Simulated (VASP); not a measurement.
These are LDA (Ceperley-Alder, Perdew-Zunger), VASP's LDA PAW potentials (set 64) (plane waves; VASP) values and carry that method's errors.

A VASP calculation is set up with these files.

### INCAR
```
SIGMA = 0.05   ! width (eV)
LCHARG = .FALSE.
PSTRESS = 100
PREC = Accurate
LASPH = .TRUE.
LREAL = .FALSE.   ! projection in real space or not
EDIFFG = -0.02   ! ionic stop
NSW = 40   ! most ionic steps
ISMEAR = 0   ! Gaussian
NELM = 100   ! most electronic steps
ISIF = 3   ! ions, shape and volume
ALGO = Normal   ! blocked Davidson
ENCUT = 620   ! plane-wave cut-off (eV)
LWAVE = .FALSE.
IBRION = 2   ! conjugate gradients
SYSTEM = MgF2
EDIFF = 1E-6   ! SCF stop (eV)
```

KPOINTS:
```
Automatic mesh
0
Gamma
5 5 8
0 0 0
```

POSCAR:
```
MgF2
1.0
  4.4626440950   0.0000000000   0.0000000000
  0.0000000000   4.4626440950   0.0000000000
  0.0000000000   0.0000000000   2.9642465497
Mg F
2 4
direct
  0.0000000000   0.0000000000   0.0000000000
  0.5000000000   0.5000000000   0.5000000000
  0.3021614242   0.3021614242   0.0000000000
  0.8021614242   0.1978385758   0.5000000000
  0.1978385758   0.8021614242   0.5000000000
  0.6978385758   0.6978385758   0.0000000000
```

POTCAR, in this order: Mg F (LDA.64 set). Program: vasp_std.

Energy and stress use the plane-wave basis of the starting cell.

**Question.** Predict the energy per atom (σ→0), volume per atom, band gap (on the k-mesh).

**Answer.** 
The energy per atom (σ→0) is -562.2 kJ/mol of atoms and the band gap (on the k-mesh) is 7.72 eV. The volume per atom comes out as 9.52 Å³/atom.

### OSZICAR
```
...
   4 F= -.31394280E+02 E0= -.31394280E+02  d E =-.285260E-01
       N       E                     dE             d eps       ncg     rms          rms(c)
DAV:   1    -0.349614465012E+02    0.66940E-03   -0.15954E-01  1200   0.372E+00    0.139E-01
DAV:   2    -0.349615189919E+02   -0.72491E-04   -0.32660E-03  1372   0.499E-01    0.756E-02
DAV:   3    -0.349614098610E+02    0.10913E-03   -0.78655E-05  1352   0.107E-01    0.244E-02
DAV:   4    -0.349613978077E+02    0.12053E-04   -0.30370E-05  1364   0.574E-02    0.385E-03
DAV:   5    -0.349613978132E+02   -0.54770E-08   -0.21503E-06  1060   0.125E-02
   5 F= -.31394596E+02 E0= -.31394596E+02  d E =-.316265E-03
```

The compound is MgF2 in the rutile structure. This run relaxes it under an external pressure of 10 GPa. F and E0 in OSZICAR therefore include the pressure–volume term (they are enthalpies), while the energy per atom given above leaves it out. Symmetry was kept, so distortions that lower it aren't found.
